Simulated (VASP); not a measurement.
# LaPb3 in VASP: notebook

Runs on LaPb3. Level: PBEsol. Tasks: single point.

All numbers are computed with VASP 6.6.1; they aren't measurements. Logs are shortened: lines on timing, memory, paths and dates and some standing lists are left out, and cuts for length are marked.

### 1 The cell of the first run

It takes space group Pm-3m (No. 221, cubic). The conventional cell has a = 4.913 Å, b = 4.913 Å, c = 4.913 Å, α = 90.00°, β = 90.00°, γ = 90.00°. Within 4.6 Å of La (site symmetry m-3m) lie 12 Pb at 3.47 Å. Within 4.6 Å of Pb (site symmetry 4/mmm) lie 4 La at 3.47 Å and 8 Pb at 3.47 Å.

### 2 Single point, PBEsol (29.64 Å³/atom)

INCAR

```
PREC = Accurate
ENCUT = 520
EDIFF = 1E-7
ISMEAR = 0
SIGMA = 0.05
LREAL = F
LASPH = T
NELM = 80
ALGO = Normal
ISIF = 2
LWAVE = F
LCHARG = F
GGA = PS
NBANDS = 34
```

KPOINTS

```
regular mesh
0
Gamma
  6 6 6
```

POSCAR

```
LaPb3
1.0
    4.9126198953      0.0000000000      0.0000000000
    0.0000000000      4.9126198953      0.0000000000
    0.0000000000      0.0000000000      4.9126198953
La Pb
1 3
Direct
    0.0000000000      0.0000000000      0.0000000000
    0.0000000000      0.5000000000      0.5000000000
    0.5000000000      0.5000000000      0.0000000000
    0.5000000000      0.0000000000      0.5000000000
```

Potentials or basis: VASP PAW PBE potentials, release 64 (La, Pb_d).

Command:

```bash
$ cat potpaw_PBE.64/La/POTCAR potpaw_PBE.64/Pb_d/POTCAR > POTCAR
$ mpirun -np 1 vasp_std > vasp.out
```

OUTCAR:

```text
PREC = Accurate
   ENCUT = 520
   EDIFF = 1E-7
   ISMEAR = 0
   LREAL = F
   LASPH = T
   NELM = 80
   ISIF = 2
   GGA = PS

 ion  position               nearest neighbor table
   1  0.000  0.000  0.000-   2 3.47   3 3.47   4 3.47   2 3.47   4 3.47   2 3.47   3 3.47   2 3.47
                             3 3.47   4 3.47   4 3.47   3 3.47
   2  0.000  0.500  0.500-   1 3.47   3 3.47   4 3.47   1 3.47   3 3.47   1 3.47   4 3.47   1 3.47
                             3 3.47   4 3.47   3 3.47   4 3.47
   3  0.500  0.500  0.000-   1 3.47   2 3.47   4 3.47   2 3.47   4 3.47   1 3.47   4 3.47   4 3.47
                             1 3.47   2 3.47   2 3.47   1 3.47
   4  0.500  0.000  0.500-   1 3.47   2 3.47   3 3.47   1 3.47   3 3.47   2 3.47   3 3.47   3 3.47
                             1 3.47   2 3.47   1 3.47   2 3.47

  LATTYP: Found a simple cubic cell.
 ALAT       =     4.9126198953

  Lattice vectors:

 A1 = (   4.9126198953,   0.0000000000,   0.0000000000)
 A2 = (   0.0000000000,   4.9126198953,   0.0000000000)
 A3 = (   0.0000000000,   0.0000000000,   4.9126198953)

Analysis of symmetry for initial positions (statically):
=====================================================================
 Subroutine PRICEL returns:
 Original cell was already a primitive cell.

 Routine SETGRP: Setting up the symmetry group for a
 simple cubic supercell.

 Subroutine GETGRP returns: Found 48 space group operations
 (whereof 48 operations were pure point group operations)
 out of a pool of 48 trial point group operations.

The static configuration has the point symmetry O_h .

Analysis of symmetry for dynamics (positions and initial velocities):
=====================================================================
 Subroutine PRICEL returns:
 Original cell was already a primitive cell.

 Routine SETGRP: Setting up the symmetry group for a
 simple cubic supercell.

 Subroutine GETGRP returns: Found 48 space group operations
 (whereof 48 operations were pure point group operations)
 out of a pool of 48 trial point group operations.

The dynamic configuration has the point symmetry O_h .

 Subroutine INISYM returns: Found 48 space group operations
 (whereof 48 operations are pure point group operations),
 and found     1 'primitive' translations

----------------------------------------------------------------------------------------

                                     Primitive cell

  volume of cell :     118.5604

  direct lattice vectors                    reciprocal lattice vectors
     4.912619895  0.000000000  0.000000000     0.203557373  0.000000000  0.000000000
     0.000000000  4.912619895  0.000000000     0.000000000  0.203557373  0.000000000
     0.000000000  0.000000000  4.912619895     0.000000000  0.000000000  0.203557373

  length of vectors
     4.912619895  4.912619895  4.912619895     0.203557373  0.203557373  0.203557373

  position of ions in fractional coordinates (direct lattice)
     0.000000000  0.000000000  0.000000000
     0.000000000  0.500000000  0.500000000
     0.500000000  0.500000000  0.000000000
     0.500000000  0.000000000  0.500000000

  ion indices of the primitive-cell ions
   primitive index   ion index
                 1           1
                 2           2
                 3           3
                 4           4

----------------------------------------------------------------------------------------

 KPOINTS: regular mesh

Automatic generation of k-mesh.
 Grid dimensions read from file:
 generate k-points for:    6    6    6

 Generating k-lattice:

  Cartesian coordinates                     Fractional coordinates (reciprocal lattice)
     0.033926229  0.000000000  0.000000000     0.166666667  0.000000000  0.000000000
     0.000000000  0.033926229  0.000000000     0.000000000  0.166666667  0.000000000
     0.000000000  0.000000000  0.033926229     0.000000000  0.000000000  0.166666667

  Length of vectors
     0.033926229  0.033926229  0.033926229

  Shift w.r.t. Gamma in fractional coordinates (k-lattice)
     0.000000000  0.000000000  0.000000000

 Subroutine IBZKPT returns following result:
 ===========================================

 Found     20 irreducible k-points:

 Following reciprocal coordinates:
            Coordinates               Weight
  0.000000  0.000000  0.000000      1.000000
  0.166667  0.000000  0.000000      6.000000
  0.333333  0.000000  0.000000      6.000000
  0.500000  0.000000  0.000000      3.000000
  0.166667  0.166667  0.000000     12.000000
  0.333333  0.166667  0.000000     24.000000
[... 12 lines left out ...]
  0.500000  0.500000  0.333333      6.000000
  0.500000  0.500000  0.500000      1.000000
   k-points           NKPTS =     20   k-points in BZ     NKDIM =     20   number of bands    NBANDS=     34
   number of dos      NEDOS =    301   number of ions     NIONS =      4
   total plane-waves  NPLWV =  64000
   dimension x,y,z NGX =    40 NGY =   40 NGZ =   40
   dimension x,y,z NGXF=    80 NGYF=   80 NGZF=   80
   ions per type =               1   3
   NGX,Y,Z   is equivalent  to a cutoff of  13.54, 13.54, 13.54 a.u.
   NGXF,Y,Z  is equivalent  to a cutoff of  27.07, 27.07, 27.07 a.u.
 SYSTEM =  unknown system
   PREC   = accura    normal or accurate (medium, high low for compatibility)
   ISTART =      0    job   : 0-new  1-cont  2-samecut
   ICHARG =      2    charge: 1-file 2-atom 10-const
   ISPIN  =      1    spin polarized calculation?
   LNONCOLLINEAR =      F non collinear calculations
   LSORBIT =      F    spin-orbit coupling
   LASPH  =      T    aspherical Exc in radial PAW
   ENCUT  =  520.0 eV  38.22 Ry    6.18 a.u.   9.13  9.13  9.13*2*pi/ulx,y,z
   NELM   =     80;   NELMIN=  2; NELMDL= -5     # of ELM steps
   EDIFF  = 0.1E-06   stopping-criterion for ELM
   LREAL  =      F    real-space projection
   EDIFFG = 0.1E-05   stopping-criterion for IOM
   NSW    =      0    number of steps for IOM
   IBRION =     -1    ionic relax: 0-MD 1-quasi-New 2-CG
   NFREE  =      0    steps in history (QN), initial steepest desc. (CG)
   ISIF   =      2    stress and relaxation
   ISYM   =      2    0-nonsym 1-usesym 2-fastsym
   POTIM  = 0.5000    time-step for ionic-motion
   TEBEG  =    0.0;   TEEND  =   0.0 temperature during run
   PSTRESS=    0.0 pullay stress
   NELECT =      53.0000    total number of electrons
   NUPDOWN=      -1.0000    fix difference up-down
   EMIN   =  10.00;   EMAX   =-10.00  energy-range for DOS
   EFERMI =   0.00;   METHOD = LEGACY
   ISMEAR =     0;   SIGMA  =   0.05  broadening in eV -4-tet -1-fermi 0-gaus
   EFERMI_NEDOS =   21; number of points for ismear=-14 and -15
   IALGO  =     38    algorithm
   IMIX   =      4    mixing-type and parameters
     AMIX     =   0.40;   BMIX     =  1.00
     AMIX_MAG =   1.60;   BMIX_MAG =  1.00
  volume/ion in A,a.u.               =      29.64       200.02
  Fermi-wavevector in a.u.,A,eV,Ry     =   1.251758  2.365479 21.318935  1.566897
  Thomas-Fermi vector in A             =   2.385690
   LORBIT       =      0    0 simple, 1 ext, 2 COOP (PROOUT), +10 PAW based schemes
   GGA     = PS    functional components
   LHFCALC =     F    Hartree Fock is set to
   AEXX    =    0.0000 exact exchange contribution
   IVDW    =     0    specifies the selected vdW correction
   LEPSILON=     F    determine dielectric tensor
   LRPA    =     F    only Hartree local field effects (RPA)
 non-spin polarized calculation
 Gauss-broadening in eV      SIGMA  =   0.05
  energy-cutoff  :      520.00
  volume of cell :      118.56
 maximum number of plane-waves:      3218
 NGX is ok and might be reduce to    40
   NGX = 19   NGY = 19   NGZ = 19

 number of electron      52.9999983 magnetization

 Free energy of the ion-electron system (eV)
  ---------------------------------------------------
  ext. energy  EPLUGINS =         0.00000000
  ---------------------------------------------------
  free energy    TOTEN  =       -19.27218441 eV

  energy without entropy =      -19.26968687  energy(sigma->0) =      -19.27093564

 E-fermi :   8.2026     XC(G=0): -10.5052

 val. band max:        8.0891644187   @ k =   0.1667   0.1667   0.0000
 cond. band min:       8.2290083988   @ k =   0.5000   0.0000   0.0000
 fundamental gap:      0.1398439801
 Fermi energy:         8.2025570571

 k-point     1 :       0.0000    0.0000    0.0000
  band No.  band energies     occupation
      1     -24.8591      2.00000
      2      -8.8619      2.00000
      3      -8.8619      2.00000
      4      -8.8619      2.00000
      5      -8.8499      2.00000
      6      -8.6955      2.00000
[... 26 lines left out ...]
     33       9.8360      0.00000
     34       9.9252      0.00000

 k-point     2 :       0.1667    0.0000    0.0000
  band No.  band energies     occupation
      1     -24.8583      2.00000
      2      -8.8942      2.00000
      3      -8.8777      2.00000
      4      -8.8777      2.00000
      5      -8.8571      2.00000
      6      -8.7397      2.00000
[... 26 lines left out ...]
     33       9.9525      0.00000
     34       9.9954      0.00000

 k-point     3 :       0.3333    0.0000    0.0000
  band No.  band energies     occupation
      1     -24.8567      2.00000
      2      -9.0030      2.00000
      3      -8.9575      2.00000
      4      -8.9575      2.00000
      5      -8.8467      2.00000
      6      -8.7146      2.00000
[... 26 lines left out ...]
     33       9.9881      0.00000
     34      10.0782      0.00000
[... 556 lines left out ...]
 k-point    19 :       0.5000    0.5000    0.3333
  band No.  band energies     occupation
      1     -24.8522      2.00000
      2      -8.9257      2.00000
      3      -8.7798      2.00000
      4      -8.7798      2.00000
      5      -8.7565      2.00000
      6      -8.7494      2.00000
[... 26 lines left out ...]
     33      10.0236      0.00000
     34      10.7056      0.00000

 k-point    20 :       0.5000    0.5000    0.5000
  band No.  band energies     occupation
      1     -24.8518      2.00000
      2      -8.7686      2.00000
      3      -8.7686      2.00000
      4      -8.7686      2.00000
      5      -8.7385      2.00000
      6      -8.7173      2.00000
[... 26 lines left out ...]
     33      10.0344      0.00000
     34      10.7759      0.00000

------------------------ aborting loop because EDIFF is reached ----------------------------------------

  FORCE on cell =-STRESS in cart. coord.  units (eV):
  Direction    XX          YY          ZZ          XY          YZ          ZX
  --------------------------------------------------------------------------------------
  -------------------------------------------------------------------------------------
  Total       -0.8288104     -0.8288104     -0.8288104     -0.0000000     -0.0000000      0.0000000
  in kB      -11.2002131    -11.2002131    -11.2002131     -0.0000000     -0.0000000      0.0000000
  external PRESSURE =     -11.2002131 kB  Pullay stress =       0.0000000 kB

 VOLUME and BASIS-vectors are now :
 -----------------------------------------------------------------------------
  energy-cutoff  :      520.00
  volume of cell :      118.56
      direct lattice vectors                 reciprocal lattice vectors
     4.912619895  0.000000000  0.000000000     0.203557373  0.000000000  0.000000000
     0.000000000  4.912619895  0.000000000     0.000000000  0.203557373  0.000000000
     0.000000000  0.000000000  4.912619895     0.000000000  0.000000000  0.203557373

 POSITION                                       TOTAL-FORCE (eV/Angst)
 -----------------------------------------------------------------------------------
      0.00000      0.00000      0.00000         0.000000      0.000000      0.000000
      0.00000      2.45631      2.45631         0.000000      0.000000      0.000000
      2.45631      2.45631      0.00000         0.000000      0.000000      0.000000
      2.45631      0.00000      2.45631         0.000000      0.000000      0.000000
 -----------------------------------------------------------------------------------
    total drift:                               -0.000000     -0.000000     -0.000000

  FREE ENERGIE OF THE ION-ELECTRON SYSTEM (eV)
  ---------------------------------------------------
  free  energy   TOTEN  =       -19.2721844133 eV

  energy  without entropy=      -19.2696868667  energy(sigma->0) =      -19.27093564
```

It took 1.8 min on 1 thread of Oxide Virtual Turin-like, shared host; peak memory 0.25 GiB.

Results:

| Property | Result |
| --- | --- |
| Free energy | -19.2722 eV |
| Pressure | -1.1 GPa |
| Band gap on the k mesh | zero (an odd number of electrons rules out a gap without spin polarisation) |

Caveat: the PAW data sets were made with another functional, which shifts forces and pressure a little; spin-orbit coupling is left out, which moves the levels of the heavy elements.

### 3 Single point, PBEsol

This run uses another cell than the first one, of 29.82 Å³/atom.

INCAR

```
PREC = Accurate
ENCUT = 520
EDIFF = 1E-6
ISMEAR = 0
SIGMA = 0.05
LREAL = F
LASPH = T
NELM = 100
ALGO = Normal
ISIF = 2
LWAVE = F
LCHARG = F
GGA = PS
NBANDS = 34
```

KPOINTS is that of step 2.

POSCAR

```
LaPb3
1.0
    4.9222976027      0.0000000000      0.0000000000
    0.0000000000      4.9222976027      0.0000000000
    0.0000000000      0.0000000000      4.9222976027
La Pb
1 3
Direct
    0.0000000000      0.0000000000      0.0000000000
    0.0000000000      0.5000000000      0.5000000000
    0.5000000000      0.5000000000      0.0000000000
    0.5000000000      0.0000000000      0.5000000000
```

Potentials or basis: VASP PAW PBE potentials, release 64 (La, Pb_d).

Command:

```bash
$ cat potpaw_PBE.64/La/POTCAR potpaw_PBE.64/Pb_d/POTCAR > POTCAR
$ mpirun -np 1 vasp_std > vasp.out
```

Wall time 95 s (1 thread of Oxide Virtual Turin-like, shared host); peak memory 0.24 GiB.

It converged, with:

```
Free energy            : -19.2669 eV
Pressure               : -1.4 GPa
Band gap on the k mesh : zero (an odd number of electrons rules out a gap without spin polarisation)
```

Levels at points of the mesh, in eV from the Fermi level:
```tsv
k point	band 22	band 23	band 24	band 25	band 26	band 27	band 28	band 29	band 30	band 31
(0.00, 0.00, 0.00)	-6.96	-2.44	-2.44	-2.44	0.75	0.75	0.75	1.43	1.43	1.61
(0.50, 0.00, 0.00)	-6.69	-2.45	-2.45	-1.79	-0.35	0.03	0.03	0.75	1.67	1.69
(0.50, 0.50, 0.00)	-8.40	-3.99	-1.38	-1.38	-1.16	0.14	0.26	0.26	1.67	1.67
(0.50, 0.50, 0.50)	-8.45	-4.41	-2.65	-2.65	-2.65	1.58	1.58	1.58	1.69	1.69
```

Caveat: the PAW data sets were made with another functional, which shifts forces and pressure a little; spin-orbit coupling is left out, which moves the levels of the heavy elements.

### 4 Single point, PBEsol (30.22 Å³/atom)

This run uses another cell than the first one, of 30.22 Å³/atom.

INCAR

```
SYSTEM = LaPb3
  PREC = Accurate
  ENCUT = 520
  EDIFF = 1E-6
  ISMEAR = 0
  SIGMA = 0.05
  LREAL = .False.
  LASPH = .True.
  NELM = 60
  ALGO = Normal
  ISIF = 2
  LWAVE = .False.
  LCHARG = .False.
  GGA = PS
  NBANDS = 34
```

KPOINTS

```
regular mesh
0
Gamma
  6 6 6
  0 0 0
```

POSCAR

```
LaPb3
1.0
    4.9445209183      0.0000000000      0.0000000000
    0.0000000000      4.9445209183      0.0000000000
    0.0000000000      0.0000000000      4.9445209183
La Pb
1 3
Direct
    0.0000000000      0.0000000000      0.0000000000
    0.0000000000      0.5000000000      0.5000000000
    0.5000000000      0.5000000000      0.0000000000
    0.5000000000      0.0000000000      0.5000000000
```

Command:

```bash
$ cat potpaw_PBE.64/La/POTCAR potpaw_PBE.64/Pb_d/POTCAR > POTCAR
$ mpirun -np 1 vasp_std > vasp.out
```

It took 1.7 min on 1 thread of Oxide Virtual Turin-like, shared host; peak memory 0.26 GiB.

The run converged. Its results:

```
Free energy            : -19.2500 eV
Pressure               : -2.1 GPa
Band gap on the k mesh : zero (an odd number of electrons rules out a gap without spin polarisation)
```

Levels at points of the mesh, in eV from the Fermi level:
```tsv
k point	band 22	band 23	band 24	band 25	band 26	band 27	band 28	band 29	band 30	band 31
(0.00, 0.00, 0.00)	-6.97	-2.41	-2.41	-2.41	0.74	0.74	0.74	1.41	1.41	1.60
(0.50, 0.00, 0.00)	-6.70	-2.41	-2.41	-1.76	-0.38	0.02	0.02	0.74	1.65	1.65
(0.50, 0.50, 0.00)	-8.38	-3.94	-1.35	-1.35	-1.15	0.15	0.25	0.25	1.64	1.64
(0.50, 0.50, 0.50)	-8.42	-4.34	-2.63	-2.63	-2.63	1.55	1.55	1.55	1.66	1.66
```

Caveat: the PAW data sets were made with another functional, which shifts forces and pressure a little; spin-orbit coupling is left out, which moves the levels of the heavy elements.

### 5 Single point, PBEsol (atom 3 (Pb) moved 0.08 Å along z)

INCAR

```
ALGO = Normal ; EDIFF = 1E-7
ENCUT = 520 ; GGA = PS
ISIF = 2 ; ISMEAR = 0
LASPH = T ; LCHARG = T
LELF = T ; LREAL = F
LVHAR = T ; LWAVE = F
NBANDS = 34 ; NELM = 80
PREC = Accurate ; SIGMA = 0.05
```

KPOINTS

```
k-points
0
Gamma
  6 6 6
```

POSCAR

```
LaPb3
1.0
    4.8802990918      0.0000000000      0.0000000000
    0.0000000000      4.8802990918      0.0000000000
    0.0000000000      0.0000000000      4.8802990918
La Pb
1 3
Direct
    0.0000000000      0.0000000000      0.0000000000
    0.0000000000      0.5000000000      0.5000000000
    0.5000000000      0.5000000000      0.0163924379
    0.5000000000      0.0000000000      0.5000000000
```

Command:

```bash
$ cat potpaw_PBE.64/La/POTCAR potpaw_PBE.64/Pb_d/POTCAR > POTCAR
$ mpirun -np 1 vasp_std > vasp.out
```

It took 3 min on 1 thread of Oxide Virtual Turin-like, shared host; peak memory 0.27 GiB.

The run converged. Its results:

```yaml
Free_energy: -19.2728 eV
Pressure: 0.0 GPa
Largest_force: 0.177 eV/Å
Band_gap_on_the_k_mesh: zero (an odd number of electrons rules out a gap without spin polarisation)
```

Forces in eV/Å, atoms in the order of the input:
```
La   0.000  0.000 -0.027
Pb   0.000  0.000  0.102
Pb   0.000  0.000 -0.177
Pb   0.000  0.000  0.102
```

Levels at points of the mesh, in eV from the Fermi level:
| k point | band 24 | band 25 | band 26 | band 27 | band 28 | band 29 |
| --- | --- | --- | --- | --- | --- | --- |
| (0.00, 0.00, 0.00) | -2.51 | -2.50 | 0.76 | 0.76 | 0.76 | 1.48 |
| (0.50, 0.00, 0.00) | -2.52 | -1.86 | -0.29 | 0.03 | 0.05 | 0.75 |
| (0.00, 0.00, 0.50) | -2.54 | -1.86 | -0.28 | 0.03 | 0.03 | 0.76 |
| (0.50, 0.50, 0.00) | -1.44 | -1.44 | -1.18 | 0.13 | 0.31 | 0.31 |
| (0.00, 0.50, 0.50) | -1.44 | -1.43 | -1.17 | 0.12 | 0.29 | 0.29 |
| (0.50, 0.50, 0.50) | -2.69 | -2.69 | -2.69 | 1.64 | 1.64 | 1.64 |

Caveat: the cell differs from its parent crystal (atom 3 (Pb) moved 0.08 Å along z); the PAW data sets were made with another functional, which shifts forces and pressure a little; spin-orbit coupling is left out, which moves the levels of the heavy elements.

### 6 Summary

```csv
cell,gap on the mesh (eV),pressure (GPa)
"a = 4.913 Å, 4 atoms, atomic positions A",none,-1.1
"a = 4.922 Å, 4 atoms, atomic positions A",none,-1.4
"a = 4.945 Å, 4 atoms, atomic positions A",none,-2.1
"a = 4.880 Å, 4 atoms, atomic positions B",none,0.0
```

Alike in all rows: task single point; level PBEsol; potentials or basis VASP PAW PBE potentials, release 64 (La, Pb_d); no spin polarisation; k mesh 6 × 6 × 6; cutoff (eV) 520; smearing gaussian 0.05 eV.

Caveats: the PAW data sets were made with another functional, which shifts forces and pressure a little; spin-orbit coupling is left out, which moves the levels of the heavy elements.

Absolute energies hang on the potentials; compare differences alone.

The gap in the log of VASP goes by the Fermi energy; the results here count the filled bands.